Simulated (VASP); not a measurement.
These are revPBE GGA, VASP's PBE PAW potentials (set 64) (plane waves; VASP 6.6.1) values and carry that method's errors.

A VASP calculation is set up with these files.

File POSCAR:
```
VBiO4
1
   -2.5451760000     2.5451760000     5.7601290000
    2.5451760000    -2.5451760000     5.7601290000
    2.5451760000     2.5451760000    -5.7601290000
V Bi O
2 2 8
Direct
  0.5000000000   0.5000000000   0.0000000000
  0.2500000000   0.7500000000   0.5000000000
  0.0000000000   0.0000000000   0.0000000000
  0.7500000000   0.2500000000   0.5000000000
  0.1708500000   0.5619000000   0.8910100000
  0.3119000000   0.9208900000   0.8910500000
  0.6708900000   0.2798400000   0.1089900000
  0.0298400000   0.4208500000   0.1089500000
  0.5791500000   0.6881000000   0.6089900000
  0.4381000000   0.3291100000   0.6089500000
  0.0791100000   0.9701600000   0.3910100000
  0.7201600000   0.8291500000   0.3910500000
```

File KPOINTS:
```
Automatic mesh
0
Gamma
2 2 2
0 0 0
```

**INCAR**
```
# general
SYSTEM =VBiO4
PREC   =Accurate
ENCUT  =400   # plane-wave cut-off (eV)
LREAL  =.FALSE.   # projection in real space or not
LASPH  =.TRUE.

# electronic loop
EDIFF  =1E-6   # SCF stop (eV)
NELM   =100   # most electronic steps
ALGO   =Normal   # blocked Davidson
LMAXMIX=4

# smearing
ISMEAR =-1   # Fermi-Dirac
SIGMA  =0.02   # width (eV)

# functional
GGA    =RE   # revPBE

# ions
ISIF   =2   # forces and stress, cell fixed

# output
LWAVE  =.FALSE.
LCHARG =.FALSE.
```

POTCAR, in this order: V_sv Bi_d O (PBE.64 set). Program: vasp_std.

The run wrote:

**OSZICAR**
```
       N       E                     dE             d eps       ncg     rms          rms(c)
DAV:   1     0.144761518163E+04    0.14476E+04   -0.48123E+04   496   0.168E+03
DAV:   2     0.151081233632E+03   -0.12965E+04   -0.12443E+04   518   0.549E+02
DAV:   3    -0.939686190892E+02   -0.24505E+03   -0.23511E+03   594   0.228E+02
DAV:   4    -0.109479038405E+03   -0.15510E+02   -0.15422E+02   540   0.639E+01
DAV:   5    -0.110302237726E+03   -0.82320E+00   -0.82194E+00   744   0.144E+01    0.711E+01
DAV:   6    -0.959903317634E+02    0.14312E+02   -0.24043E+02   744   0.103E+02    0.417E+01
DAV:   7    -0.897823870601E+02    0.62079E+01   -0.16760E+02   646   0.100E+02    0.312E+01
DAV:   8    -0.875797730977E+02    0.22026E+01   -0.24277E+01   634   0.216E+01    0.196E+01
DAV:   9    -0.847283246413E+02    0.28514E+01   -0.79502E+00   668   0.177E+01    0.376E+00
DAV:  10    -0.847678841461E+02   -0.39560E-01   -0.92867E-01   632   0.505E+00    0.316E+00
DAV:  11    -0.848345629987E+02   -0.66679E-01   -0.51381E-01   580   0.604E+00    0.416E+00
DAV:  12    -0.847502943294E+02    0.84269E-01   -0.20081E-01   558   0.402E+00    0.201E-01
DAV:  13    -0.847507048609E+02   -0.41053E-03   -0.10868E-02   672   0.568E-01    0.210E-01
DAV:  14    -0.847509978234E+02   -0.29296E-03   -0.12261E-03   594   0.229E-01    0.157E-01
DAV:  15    -0.847508977095E+02    0.10011E-03   -0.75857E-04   542   0.261E-01    0.728E-02
DAV:  16    -0.847508872326E+02    0.10477E-04   -0.60187E-05   546   0.492E-02    0.256E-02
DAV:  17    -0.847508798459E+02    0.73867E-05   -0.15146E-05   532   0.355E-02    0.426E-03
DAV:  18    -0.847508801356E+02   -0.28968E-06   -0.25445E-06   452   0.860E-03
   1 F= -.84750880E+02 E0= -.84750880E+02  d E =-.962947E-14
```

**OUTCAR**
```
------------------------ aborting loop because EDIFF is reached ----------------------------------------
  FORCE on cell =-STRESS in cart. coord.  units (eV):
  Direction    XX          YY          ZZ          XY          YZ          ZX
  --------------------------------------------------------------------------------------
  Total        5.9179413      5.9179413      5.3647242      0.0000006      0.0000000      0.0000000
  in kB       63.5262755     63.5262755     57.5877539      0.0000065      0.0000000      0.0000000
  external PRESSURE =      61.5467683 kB  Pullay stress =       0.0000000 kB
  volume of cell :      149.25
      direct lattice vectors                 reciprocal lattice vectors
    -2.545176000  2.545176000  5.760129000     0.000000000  0.196450069  0.086803612
     2.545176000 -2.545176000  5.760129000     0.196450069  0.000000000  0.086803612
     2.545176000  2.545176000 -5.760129000     0.196450069  0.196450069  0.000000000
 POSITION                                       TOTAL-FORCE (eV/Angst)
 -----------------------------------------------------------------------------------
      0.00000      0.00000      5.76013         0.000000     -0.000000      0.000000
      2.54518     -0.00000      2.88006         0.000000     -0.000000      0.000000
      0.00000      0.00000      0.00000         0.000000     -0.000000      0.000000
     -0.00000      2.54518      2.88006         0.000000     -0.000000      0.000000
      3.26307      1.27249     -0.91160         0.101112     -0.219894     -0.219344
      3.81787      0.71789      1.96847         0.219894      0.101112     -0.219344
     -0.71789      1.27269      4.84853        -0.101112      0.219894     -0.219344
      1.27249     -0.71789      1.96847        -0.219894     -0.101112     -0.219344
      1.82728      1.27269      3.79166        -0.101112      0.219894      0.219344
      1.27249      1.82728      0.91160        -0.219894     -0.101112      0.219344
      3.26307     -1.27269      3.79166         0.101112     -0.219894      0.219344
      1.27269      0.71789      6.67173         0.219894      0.101112      0.219344
 -----------------------------------------------------------------------------------
    total drift:                                0.000000     -0.000000      0.000000
  FREE ENERGIE OF THE ION-ELECTRON SYSTEM (eV)
  ---------------------------------------------------
  free  energy   TOTEN  =       -84.7508801356 eV

  energy  without entropy=      -84.7508801356  energy(sigma->0) =      -84.75088014
```
(Selected blocks of OUTCAR.)

At this cut-off the stress carries a Pulay error, which pulls relaxed volumes low.

The structure is a computed database's tetragonal (I4_1/a) VBiO4 entry with its cell scaled, so the pressure and forces belong to this chosen volume; how the phase stands against other phases isn't given here. The cell was not relaxed at this level. The k-mesh is coarse (spacing up to 0.87 per Å, 2π included), so the numbers may not be converged in it. The run is one of a series of settings (KPOINTS 2×2×2 Γ-centred mesh against the base run), some of them coarse on purpose. The run is not spin-polarised, so no magnetic state was tried.
